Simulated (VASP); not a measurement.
Computed with PBE GGA, VASP's PBE PAW potentials (set 64) (plane waves; VASP).

Input for VASP

INCAR:
```
ALGO = All
EDIFF = 1E-6
ENCUT = 520
GGA = PE
ISMEAR = 0
ISPIN = 2
ISYM = 0
LASPH = .TRUE.
LCHARG = .FALSE.
LMAXMIX = 4
LORBIT = 10
LREAL = .FALSE.
LWAVE = .FALSE.
MAGMOM = 1
NELM = 200
NUPDOWN = 1
PREC = Normal
SIGMA = 0.01
SYSTEM = Cs atom
```

### KPOINTS
```
Automatic mesh
0
Gamma
1 1 1
0 0 0
```

File POSCAR:
```
Cs atom
1
   12.0000000000     0.0000000000     0.0000000000
    0.0000000000    12.5000000000     0.0000000000
    0.0000000000     0.0000000000    13.0000000000
Cs
1
Direct
  0.0000000000   0.0000000000   0.0000000000
```

POTCAR, in this order: Cs_sv (PBE.64 set). Program: vasp_gam. Read from the step before: WAVECAR.

Output of the run:

**OSZICAR**
```
       N       E                     dE             d eps       ncg     rms           ort
SDA:   1    -0.157435706764E+00   -0.15744E+00    0.00000E+00     9   0.390E-07   0.000E+00
SDA:   2    -0.157435720167E+00   -0.13403E-07   -0.19399E-07     9   0.173E-07  -0.198E-07
   1 F= -.15743572E+00 E0= -.15743572E+00  d E =-.214141E-12  mag=     1.0000
```

OUTCAR:
```
------------------------ aborting loop because EDIFF is reached ----------------------------------------
  FORCE on cell =-STRESS in cart. coord.  units (eV):
  Direction    XX          YY          ZZ          XY          YZ          ZX
  --------------------------------------------------------------------------------------
  Total       -0.1058992     -0.0805387     -0.0593947     -0.0000002      0.0000017     -0.0000008
  in kB       -0.0870099     -0.0661730     -0.0488004     -0.0000001      0.0000014     -0.0000007
  external PRESSURE =      -0.0673278 kB  Pullay stress =       0.0000000 kB
  volume of cell :     1950.00
      direct lattice vectors                 reciprocal lattice vectors
    12.000000000  0.000000000  0.000000000     0.083333333  0.000000000  0.000000000
     0.000000000 12.500000000  0.000000000     0.000000000  0.080000000  0.000000000
     0.000000000  0.000000000 13.000000000     0.000000000  0.000000000  0.076923077
 POSITION                                       TOTAL-FORCE (eV/Angst)
 -----------------------------------------------------------------------------------
      0.00000      0.00000      0.00000         0.000005     -0.000003     -0.000001
 -----------------------------------------------------------------------------------
    total drift:                                0.000005     -0.000003     -0.000001
  FREE ENERGIE OF THE ION-ELECTRON SYSTEM (eV)
  ---------------------------------------------------
  free  energy   TOTEN  =        -0.1574357202 eV

  energy  without entropy=       -0.1574357202  energy(sigma->0) =       -0.15743572

 total charge

# of ion       s       p       d       tot
------------------------------------------
    1        1.859   4.675   0.000   6.534

 magnetization (x)

# of ion       s       p       d       tot
------------------------------------------
    1        0.035  -0.016   0.000   0.019
```
(Selected blocks of OUTCAR.)

The atom is in its ground state, a doublet with one 6s electron outside filled 5s and 5p shells.

The cell is a free atom in a box.
